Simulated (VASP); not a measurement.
# BN: G0W0 gap of a sheet against vacuum

How does the G0W0 gap of a single sheet of BN depend on the vacuum between its repeats?

Main program and level: VASP 6.6.1; PBE; plane waves and PAW (B, N), in the first sound run; inputs show where later runs differ.

### 1. Starting point

The cell holds 2 atoms: 1 B and 1 N. Cell: a = 2.379 Å, b = 2.379 Å, c = 8.000 Å, α = 90.0°, β = 90.0°, γ = 120.0°. Vacuum lies along c.

### 2. Relaxation

The atoms are relaxed first inside the given cell, which is kept (ISIF = 2), since band edges depend on the positions.

File INCAR:

```
SYSTEM = BN
PREC = Accurate
ENCUT = 520
EDIFF = 1E-06
NELM = 100
ISMEAR = 0
SIGMA = 0.05
LREAL = .FALSE.
ALGO = Normal
GGA = PE
NBANDS = 10
LWAVE = .FALSE.
LCHARG = .FALSE.
KPAR = 8
IBRION = 2
NSW = 60
ISIF = 2
EDIFFG = -0.01
```

File POSCAR:

```
BN
1.0
    2.3793424431      0.0000000000      0.0000000000
   -1.1896712215      2.0605710000      0.0000000000
    0.0000000000      0.0000000000      8.0000000000
B N
1 1
Direct
    0.3333333333      0.6666666667      0.4750000000
    0.6666666667      0.3333333333      0.5250000000
```

File KPOINTS:

```
Automatic mesh
0
Gamma
10 10 1
0 0 0
```

PAW data sets: B and N (PBE family, release 64).

On the command line:

```sh
mpirun -np 8 vasp_std
```

Output:

```text
[banner, memory and clock lines left out]
running    8 mpi-ranks, on    1 nodes
 distrk:  each k-point on    1 cores,    8 groups
 distr:  one band on    1 cores,    1 groups

 POSCAR found type information on POSCAR B N
 POSCAR found :  2 types and       2 ions
|                                                                             |
|           W    W    AA    RRRRR   N    N  II  N    N   GGGG   !!!           |
|           W    W   A  A   R    R  NN   N  II  NN   N  G    G  !!!           |
|           W    W  A    A  R    R  N N  N  II  N N  N  G       !!!           |
|           W WW W  AAAAAA  RRRRR   N  N N  II  N  N N  G  GGG   !            |
|           WW  WW  A    A  R   R   N   NN  II  N   NN  G    G                |
|           W    W  A    A  R    R  N    N  II  N    N   GGGG   !!!           |
|                                                                             |
|     For optimal performance we recommend to set                             |
|       NCORE = 2 up to number-of-cores-per-socket                            |
|     NCORE specifies how many cores store one orbital (NPAR=cpu/NCORE).      |
|     This setting can greatly improve the performance of VASP for DFT.       |
|     The default, NCORE=1 might be grossly inefficient on modern             |
|     multi-core architectures or massively parallel machines. Do your        |
|     Unfortunately you need to use the default for GW and RPA                |
|     calculations (for HF NCORE is supported but not extensively tested      |
|     yet).                                                                   |
|                                                                             |

 LDA part: xc-table for (Slater+PW92), standard interpolation
 POSCAR, INCAR and KPOINTS ok, starting setup
 FFT: planning ... GRIDC
 FFT: planning ... GRID_SOFT
 FFT: planning ... GRID
 WAVECAR not read
 entering main loop
       N       E                     dE             d eps       ncg     rms          rms(c)
DAV:   1     0.367727035673E+02    0.36773E+02   -0.38905E+03   288   0.639E+02
DAV:   2    -0.162018351999E+02   -0.52975E+02   -0.48931E+02   336   0.162E+02
DAV:   3    -0.186052472230E+02   -0.24034E+01   -0.23982E+01   366   0.395E+01
DAV:   4    -0.186213928180E+02   -0.16146E-01   -0.16141E-01   420   0.335E+00
DAV:   5    -0.186214242331E+02   -0.31415E-04   -0.31415E-04   348   0.127E-01    0.859E+00
DAV:   6    -0.165551008258E+02    0.20663E+01   -0.77519E+00   364   0.154E+01    0.394E+00
DAV:   7    -0.162932034240E+02    0.26190E+00   -0.34719E-01   376   0.434E+00    0.239E+00
DAV:   8    -0.161597157203E+02    0.13349E+00   -0.31512E-01   336   0.340E+00    0.363E-01
DAV:   9    -0.161547784581E+02    0.49373E-02   -0.15342E-02   324   0.834E-01    0.222E-01
DAV:  10    -0.161505447019E+02    0.42338E-02   -0.54515E-03   340   0.498E-01    0.152E-01
DAV:  11    -0.161515454568E+02   -0.10008E-02   -0.13899E-03   312   0.194E-01    0.731E-02
DAV:  12    -0.161531922309E+02   -0.16468E-02   -0.52275E-04   302   0.127E-01    0.319E-02
DAV:  13    -0.161534966924E+02   -0.30446E-03   -0.59519E-05   338   0.561E-02    0.101E-02
DAV:  14    -0.161535581025E+02   -0.61410E-04   -0.33179E-05   302   0.309E-02    0.496E-03
DAV:  15    -0.161535693997E+02   -0.11297E-04   -0.33109E-06   332   0.135E-02    0.180E-03
DAV:  16    -0.161535716310E+02   -0.22313E-05   -0.51876E-07   324   0.422E-03    0.821E-04
DAV:  17    -0.161535725120E+02   -0.88099E-06   -0.17185E-07   298   0.216E-03
   1 F= -.16153573E+02 E0= -.16153573E+02  d E =-.161536E+02
 curvature:   0.00 expect dE= 0.000E+00 dE for cont linesearch  0.000E+00
 trial: gam= 0.00000 g(F)=  0.289E+01 g(S)=  0.000E+00 ort = 0.000E+00 (trialstep = 0.100E+01)
 search vector abs. value=  0.289E+01
 bond charge predicted
       N       E                     dE             d eps       ncg     rms          rms(c)
DAV:   1    -0.170782884821E+02   -0.92472E+00   -0.25286E+02   290   0.128E+02    0.305E+00
DAV:   2    -0.171690039732E+02   -0.90715E-01   -0.32493E+00   354   0.166E+01    0.201E+00
DAV:   3    -0.171047215226E+02    0.64282E-01   -0.25053E-01   368   0.334E+00    0.905E-01
DAV:   4    -0.170989784442E+02    0.57431E-02   -0.25565E-02   356   0.125E+00    0.352E-01
DAV:   5    -0.170987136737E+02    0.26477E-03   -0.63739E-03   334   0.558E-01    0.933E-02
DAV:   6    -0.170999583855E+02   -0.12447E-02   -0.11160E-03   314   0.266E-01    0.412E-02
DAV:   7    -0.171005456022E+02   -0.58722E-03   -0.68461E-04   322   0.140E-01    0.294E-02
DAV:   8    -0.171009427538E+02   -0.39715E-03   -0.15013E-04   322   0.718E-02    0.957E-03
DAV:   9    -0.171010656120E+02   -0.12286E-03   -0.27460E-05   328   0.243E-02    0.709E-03
DAV:  10    -0.171010882305E+02   -0.22619E-04   -0.67495E-06   320   0.139E-02    0.109E-03
DAV:  11    -0.171010927246E+02   -0.44940E-05   -0.10419E-06   338   0.495E-03    0.655E-04
DAV:  12    -0.171010940384E+02   -0.13138E-05   -0.16232E-07   334   0.204E-03    0.401E-04
DAV:  13    -0.171010948568E+02   -0.81846E-06   -0.80365E-08   328   0.134E-03
   2 F= -.17101095E+02 E0= -.17101095E+02  d E =-.947522E+00
[...]
3 F= -.17204165E+02 E0= -.17204165E+02  d E =-.105059E+01
[...]
4 F= -.17204123E+02 E0= -.17204123E+02  d E =-.105055E+01
 curvature:  -0.41 expect dE=-0.119E-03 dE for cont linesearch -0.119E-03
 ZBRENT: accuracy reached
 trial: gam= 0.00000 g(F)=  0.289E-03 g(S)=  0.000E+00 ort =-0.289E-01 (trialstep = 0.953E+00)
 search vector abs. value=  0.289E-03
 bond charge predicted
       N       E                     dE             d eps       ncg     rms          rms(c)
DAV:   1    -0.172042608941E+02   -0.13813E-03   -0.25902E-02   290   0.130E+00    0.275E-02
DAV:   2    -0.172042456358E+02    0.15258E-04   -0.13149E-04   326   0.103E-01    0.185E-02
DAV:   3    -0.172042378511E+02    0.77847E-05   -0.35552E-05   346   0.432E-02    0.476E-03
DAV:   4    -0.172042385963E+02   -0.74518E-06   -0.20721E-06   316   0.116E-02
   5 F= -.17204239E+02 E0= -.17204239E+02  d E =-.115776E-03
 trial-energy change:   -0.000116  1 .order   -0.000119   -0.000275    0.000038
 step:   0.8381(harm=  0.8381)  dis= 0.00221  next Energy=   -17.204244 (dE=-0.121E-03)
 reached required accuracy - stopping structural energy minimisation
```

Elapsed: 4 s, on 8 MPI ranks of Intel Xeon 6975P-C (Granite Rapids), shared host; peak memory 1.3 GiB.

The logs omit lines about the potential files and the build; timing stands in the text.

Parts of OUTCAR (step 2):

```text
ion  position               nearest neighbor table
   1  0.333  0.667  0.475-   2 1.43   2 1.43   2 1.43
   2  0.667  0.333  0.525-   1 1.43   1 1.43   1 1.43

  LATTYP: Found a hexagonal cell.
 ALAT       =     2.3793424431
 C/A-ratio  =     3.3622734816

 Subroutine GETGRP returns: Found  6 space group operations
 (whereof  6 operations were pure point group operations)

The static configuration has the point symmetry C_3v.

 Found     14 irreducible k-points:

   k-points           NKPTS =     14   k-points in BZ     NKDIM =     14   number of bands    NBANDS=     10

   dimension x,y,z NGX =    18 NGY =   18 NGZ =   60
   dimension x,y,z NGXF=    36 NGYF=   36 NGZF=  120

   ENCUT  =  520.0 eV  38.22 Ry    6.18 a.u.   4.42  4.42 14.87*2*pi/ulx,y,z

   NELECT =       8.0000    total number of electrons

 k-points in reciprocal lattice and weights: Automatic mesh
   0.00000000  0.00000000  0.00000000       0.010
   0.10000000  0.00000000  0.00000000       0.060
   0.20000000  0.00000000  0.00000000       0.060
   0.30000000  0.00000000  0.00000000       0.060
   0.40000000  0.00000000  0.00000000       0.060
   0.50000000  0.00000000  0.00000000       0.030
   0.10000000  0.10000000  0.00000000       0.060
   0.20000000  0.10000000  0.00000000       0.120
   0.30000000  0.10000000  0.00000000       0.120
[...]
0.40000000  0.20000000  0.00000000       0.060
   0.30000000  0.30000000  0.00000000       0.060

 average (electrostatic) potential at core
       1 -32.7861       2 -69.0430

 E-fermi :  -1.9710

 k-point     1 :       0.0000    0.0000    0.0000
  band No.  band energies     occupation
      1     -20.6267      2.00000
      2      -8.1148      2.00000
      3      -3.1372      2.00000
      4      -3.1372      2.00000
      5       2.1778      0.00000
      6       4.8540      0.00000
      7       6.6212      0.00000
      8      10.9154      0.00000
      9      10.9154      0.00000
    ...

 k-point     2 :       0.1000    0.0000    0.0000
  band No.  band energies     occupation
      1     -20.4125      2.00000
      2      -7.8215      2.00000
      3      -3.9842      2.00000
      4      -3.5639      2.00000
      5       2.5342      0.00000
      6       5.1608      0.00000
      7       6.9727      0.00000
      8      10.8334      0.00000
      9      11.6694      0.00000
    ...

 k-point     3 :       0.2000    0.0000    0.0000
  band No.  band energies     occupation
      1     -19.7851      2.00000
      2      -6.9597      2.00000
      3      -6.0243      2.00000
      4      -4.5155      2.00000
      5       3.5770      0.00000
      6       6.0014      0.00000
      7       7.9485      0.00000
      8      10.1912      0.00000
      9      10.6977      0.00000
    ...

  Total        7.4663948      7.4663948     -0.0159717      0.0000000      0.0000000     -0.0000000
  in kB      304.9909890    304.9909890     -0.6524184      0.0000000      0.0000000     -0.0000000
  external PRESSURE =     203.1098532 kB  Pullay stress =       0.0000000 kB

  energy-cutoff  :      520.00
  volume of cell :       39.22
      direct lattice vectors                 reciprocal lattice vectors
     2.379342443  0.000000000  0.000000000     0.420284185  0.242651187  0.000000000
    -1.189671222  2.060571000  0.000000000     0.000000000  0.485302375  0.000000000
     0.000000000  0.000000000  8.000000000     0.000000000  0.000000000  0.125000000

 POSITION                                       TOTAL-FORCE (eV/Angst)
 -----------------------------------------------------------------------------------
     -0.00000      1.37371      3.99968         0.000000      0.000000      0.007512
      1.18967      0.68686      4.00032        -0.000000     -0.000000     -0.007512
 -----------------------------------------------------------------------------------
    total drift:                               -0.000001      0.000001      0.000206

  FREE ENERGIE OF THE ION-ELECTRON SYSTEM (eV)
  ---------------------------------------------------
  free  energy   TOTEN  =       -17.2042385963 eV

  energy  without entropy=      -17.2042385963  energy(sigma->0) =      -17.20423860

 reached required accuracy - stopping structural energy minimisation

[... 3 further parts left out ...]
```

CONTCAR:

```
BN
   1.00000000000000
     2.3793424431000001    0.0000000000000000    0.0000000000000000
    -1.1896712215000000    2.0605709999999999    0.0000000000000000
     0.0000000000000000    0.0000000000000000    8.0000000000000000
  B               N
     1     1
Direct
     0.3333333332999970    0.6666666667000030    0.4999598676833693
     0.6666666667000030    0.3333333332999970    0.5000401323166307
```

The run keeps the 6 symmetry operations of its start, so it cannot find a distortion of lower symmetry.

Relaxation path:

```tsv
step	energy less that of the first step (eV)	largest force (eV/Å)
1	0.0000	5.4748
2	-0.9475	1.6187
3	-1.0506	0.0441
4	-1.0505	0.0547
5	-1.0507	0.0075
```

The atoms that moved most (Å):

```tsv
atom	dx	dy	dz	length
B1	0.000	0.000	0.200	0.200
N2	0.000	0.000	-0.200	0.200
```

Final coordinates:

```
B N
1.0
     2.37934    0.00000    0.00000
    -1.18967    2.06057    0.00000
     0.00000    0.00000    8.00000
B N
1 1
Direct
  0.33333 0.66667 0.49996
  0.66667 0.33333 0.50004
```

This step gave:

```yaml
free_energy_toten: -17.20 eV
fermi_energy: -1.971 eV
```

At PBE, with these data sets, the largest force is down to 0.0075 eV/Å. The lattice constant was typed and isn't relaxed: the sheet is compressed, by 24.4 N/m.

(Continued in part 2 of 5.)

[Lines on the potential files, build, host, timing and source positions are cut from VASP's logs without a mark.]

[Logs are printed without paths, hosts, clocks, repeated set-up lines and the standing remarks that a program may print on its own settings, such as how far it seeks lower states.]

[Hosts, paths, dates, database ids (printed as entryN), source tags and the programs' standing remarks are cut or masked in the printed files.]

[Pressures printed for these runs are not shown converged in the cutoff: they can be off by several GPa and have the wrong sign.]

[In band tables of VASP the shares of atoms and orbitals are scaled to a sum of 1 inside the atoms' spheres.]
